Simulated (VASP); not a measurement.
Input for VASP

**KPOINTS**
```
Automatic
0
gamma
3 5 3
0 0 0
```

**INCAR**
```
# general
SYSTEM        = GePt
PREC          = Accurate
ENCUT         = 300
LREAL         = .FALSE.
LASPH         = .TRUE.

# electronic loop
EDIFF         = 1E-6
NELM          = 100
ALGO          = Normal
LMAXMIX       = 6

# smearing
ISMEAR        = -1
SIGMA         = 0.1

# functional
GGA           = PE
GGA_COMPAT    = .FALSE.

# spin
MAGMOM        = 24*0.0
LSORBIT       = .TRUE.
LNONCOLLINEAR = .TRUE.

# ions
ISIF          = 2

# output
LWAVE         = .FALSE.
LCHARG        = .FALSE.
LORBIT        = 11
```

**POSCAR**
```
GePt
1
    5.7560100000     0.0000000000     0.0000000000
    0.0000000000     3.7300300000     0.0000000000
    0.0000000000     0.0000000000     6.1115600000
Ge Pt
4 4
Direct
  0.8139300000   0.7500000000   0.5880100000
  0.1860700000   0.2500000000   0.4119900000
  0.6860700000   0.2500000000   0.0880100000
  0.3139300000   0.7500000000   0.9119900000
  0.0018500000   0.7500000000   0.1927100000
  0.9981500000   0.2500000000   0.8072900000
  0.4981500000   0.2500000000   0.6927100000
  0.5018500000   0.7500000000   0.3072900000
```

POTCAR, in this order: Ge_d Pt (PBE.64 set). Program: vasp_ncl.

Task: Translate this PBE+SOC calculation to Quantum ESPRESSO's pw.x.

Result: One equivalent input (not run):
```
&CONTROL
  calculation = 'scf'
  pseudo_dir = './pseudo'
  outdir = './out'
  tprnfor = .true.
  tstress = .true.
/
&SYSTEM
  ibrav = 0
  nat = 8
  ntyp = 2
  ecutwfc = 84
  occupations = 'smearing'
  smearing = 'fermi-dirac'
  degauss = 0.00735
  input_dft = 'pbe'
  noncolin = .true.
  lspinorb = .true.
/
&ELECTRONS
  conv_thr = 7.3e-08
  electron_maxstep = 100
/
ATOMIC_SPECIES
  Ge 72.630 Ge.upf
  Pt 195.084 Pt.upf
CELL_PARAMETERS angstrom
     5.7560100    0.0000000    0.0000000
     0.0000000    3.7300300    0.0000000
     0.0000000    0.0000000    6.1115600
ATOMIC_POSITIONS crystal
  Ge   0.8139300  0.7500000  0.5880100
  Ge   0.1860700  0.2500000  0.4119900
  Ge   0.6860700  0.2500000  0.0880100
  Ge   0.3139300  0.7500000  0.9119900
  Pt   0.0018500  0.7500000  0.1927100
  Pt   0.9981500  0.2500000  0.8072900
  Pt   0.4981500  0.2500000  0.6927100
  Pt   0.5018500  0.7500000  0.3072900
K_POINTS automatic
  3 5 3 0 0 0
```
Limits of the translation: the potentials are each code's own (VASP's PAW set, PseudoDojo norm-conserving files, fully relativistic, in pw.x), so ENCUT and ecutwfc are chosen apart and not converted; conv_thr bounds pw.x's estimated SCF error, while EDIFF bounds the energy change between steps.

The structure comes from a computed database's GePt entry (Pnma); how it stands against other phases isn't given here. The cell was not relaxed at this level. The k-mesh is coarse (spacing up to 0.36 per Å, 2π included), so the numbers may not be converged in it. The run is one of a series of settings (GGA_COMPAT = .FALSE., LNONCOLLINEAR = .TRUE., LSORBIT = .TRUE., MAGMOM = 0.0 0.0 0.0 0.0 0.0 0.0 0.0 0.0 0.0 0.0 0.0 0.0 0.0 0.0 0.0 0.0 0.0 0.0 0.0 0.0 0.0 0.0 0.0 0.0, program vasp_ncl against the base run), some of them coarse on purpose.
